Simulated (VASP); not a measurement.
VASP runs on Sc (atoms displaced from the space group 194 structure) share one base input (PBEsol GGA, plane waves, VASP's PBE PAW potentials (set 64)) and change the settings named in each case.

### POSCAR
```
Sc
1
    3.2912200000     0.0000000000     0.0000000000
   -1.6456100000     2.8502800000     0.0000000000
    0.0000000000     0.0000000000     5.3325700000
Sc
2
Direct
  0.3517750000   0.6703440000   0.2399420000
  0.6482250000   0.3296560000   0.7600580000
```

KPOINTS:
```
Automatic mesh
0
Gamma
8 8 4
0 0 0
```

### INCAR
```
SYSTEM = Sc
PREC = Accurate
ENCUT = 300
EDIFF = 1E-6
NELM = 100
ALGO = Normal
LREAL = .FALSE.
LASPH = .TRUE.
ISMEAR = 1
SIGMA = 0.1
GGA = PS
LMAXMIX = 4
LWAVE = .FALSE.
LCHARG = .FALSE.
ISIF = 2
ISPIN = 2
LORBIT = 11
```

POTCAR, in this order: Sc_sv (PBE.64 set). Program: vasp_std. The INCAR's line for the spin-polarised start is left out here.

```json
[
 {"change": "base run", "E(σ→0) (eV/atom)": "-6.5773", "pressure (GPa)": "-3.23", "largest force (eV/Å)": "0.373", "moment (μB)": "0.00", "−TS (eV)": "0.0011"},
 {"change": "SIGMA = 0.03, KPOINTS 5×5×3 Γ-centred mesh", "E(σ→0) (eV/atom)": "-6.5739", "pressure (GPa)": "-2.93", "largest force (eV/Å)": "0.338", "moment (μB)": "1.36", "−TS (eV)": "0.0000"},
 {"change": "KPOINTS 5×5×3 Γ-centred mesh", "E(σ→0) (eV/atom)": "-6.5741", "pressure (GPa)": "-2.92", "largest force (eV/Å)": "0.335", "moment (μB)": "1.39", "−TS (eV)": "0.0008"},
 {"change": "SIGMA = 0.3, KPOINTS 5×5×3 Γ-centred mesh", "E(σ→0) (eV/atom)": "-6.5727", "pressure (GPa)": "-2.89", "largest force (eV/Å)": "0.337", "moment (μB)": "1.19", "−TS (eV)": "0.0028"},
 {"change": "SIGMA = 0.03, KPOINTS 6×6×4 Γ-centred mesh", "E(σ→0) (eV/atom)": "-6.5789", "pressure (GPa)": "-2.53", "largest force (eV/Å)": "0.331", "moment (μB)": "0.14", "−TS (eV)": "0.0000"},
 {"change": "KPOINTS 6×6×4 Γ-centred mesh", "E(σ→0) (eV/atom)": "-6.5796", "pressure (GPa)": "-3.16", "largest force (eV/Å)": "0.379", "moment (μB)": "0.00", "−TS (eV)": "0.0011"},
 {"change": "SIGMA = 0.3, KPOINTS 6×6×4 Γ-centred mesh", "E(σ→0) (eV/atom)": "-6.5775", "pressure (GPa)": "-3.16", "largest force (eV/Å)": "0.371", "moment (μB)": "0.00", "−TS (eV)": "-0.0100"},
 {"change": "SIGMA = 0.03", "E(σ→0) (eV/atom)": "-6.5707", "pressure (GPa)": "-2.86", "largest force (eV/Å)": "0.355", "moment (μB)": "0.86", "−TS (eV)": "0.0000"},
 {"change": "SIGMA = 0.3", "E(σ→0) (eV/atom)": "-6.5746", "pressure (GPa)": "-3.11", "largest force (eV/Å)": "0.367", "moment (μB)": "0.00", "−TS (eV)": "-0.0186"},
 {"change": "SIGMA = 0.03, KPOINTS 9×9×5 Γ-centred mesh", "E(σ→0) (eV/atom)": "-6.5743", "pressure (GPa)": "-3.00", "largest force (eV/Å)": "0.366", "moment (μB)": "0.78", "−TS (eV)": "0.0001"},
 {"change": "KPOINTS 9×9×5 Γ-centred mesh", "E(σ→0) (eV/atom)": "-6.5744", "pressure (GPa)": "-3.16", "largest force (eV/Å)": "0.362", "moment (μB)": "0.48", "−TS (eV)": "-0.0012"},
 {"change": "SIGMA = 0.3, KPOINTS 9×9×5 Γ-centred mesh", "E(σ→0) (eV/atom)": "-6.5742", "pressure (GPa)": "-3.07", "largest force (eV/Å)": "0.365", "moment (μB)": "0.01", "−TS (eV)": "-0.0205"}
]
```
 Energies of different potentials or functionals have different zeros.  Each run starts ferromagnetic, with 1 μB on each atom. Scandium metal has no magnetic order in nature, and the moments here come and go with mesh and smearing: they are not converged and are no property of the metal. Rows with and without a moment are different magnetic states, so their differences in energy, pressure and force are not the effect of mesh or smearing alone. At 300 eV the pressure can carry a Pulay error.

Left out are runs that ran out of time, are held back, or changed the cell or the kind of run, fixed moments of cells without a moment, rows past the twelfth, gaps on odd meshes, pressures of charged cells and columns that move by less than the noise.

The structure comes from a computed database's Sc entry; how it stands against other phases isn't given here. The cell was not relaxed at this level, its atoms were moved at random.
